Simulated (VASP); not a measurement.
VASP runs on Mo (bcc) share one base input (PBE GGA, plane waves, VASP's PBE PAW potentials (set 64)) and change the settings named in each case.

INCAR:
```
SYSTEM = Mo
PREC = Accurate; ENCUT = 400; LREAL = .FALSE.
LASPH = .TRUE.
EDIFF = 1E-6; NELM = 100; ALGO = Normal
LMAXMIX = 4
ISMEAR = 1; SIGMA = 0.1
GGA = PE
ISIF = 2
LWAVE = .FALSE.; LCHARG = .FALSE.
```

**POSCAR**
```
Mo
1.0
 -1.5750000000   1.5750000000   1.5750000000
  1.5750000000  -1.5750000000   1.5750000000
  1.5750000000   1.5750000000  -1.5750000000
Mo
1
direct
  0.0000000000   0.0000000000   0.0000000000
```

File KPOINTS:
```
Automatic mesh
0
Gamma
15 15 15
0 0 0
```

POTCAR, in this order: Mo_sv (PBE.64 set). Program: vasp_std.

| change | E(σ→0) (eV/atom) | −TS (eV) |
|---|---|---|
| base run | -10.9283 | -0.0005 |
| ISMEAR = 0, NELECT = 13.5, SIGMA = 0.05 | -17.0462 | -0.0004 |
| ISMEAR = 0, NELECT = 13.9, SIGMA = 0.05 | -12.1771 | -0.0009 |
| ISMEAR = 0, NELECT = 13.98, SIGMA = 0.05 | -11.1786 | -0.0013 |
| ISMEAR = 0, NELECT = 14.02, SIGMA = 0.05 | ___ | -0.0009 |
| ISMEAR = 0, NELECT = 14.1, SIGMA = 0.05 | -9.6655 | -0.0010 |
| ISMEAR = 0, NELECT = 14.5, SIGMA = 0.05 | -4.4792 | -0.0011 |

**Question.** Some entries are withheld; supply them.

**Answer.** 
- ISMEAR = 0, NELECT = 14.02, SIGMA = 0.05, E(σ→0) (eV/atom): -10.6775

Charged cells carry a uniform compensating background. Their total energies depend on where the zero of the average electrostatic potential is set, so the fall in energy as electrons are removed doesn't mean that the charged metal is more stable.

Left out are runs that ran out of time, are held back, or changed the cell or the kind of run, fixed moments of cells without a moment, rows past the twelfth, gaps on odd meshes, pressures of charged cells and columns that move by less than the noise.

The compound is Mo in the bcc structure. The cell was not relaxed at this level.
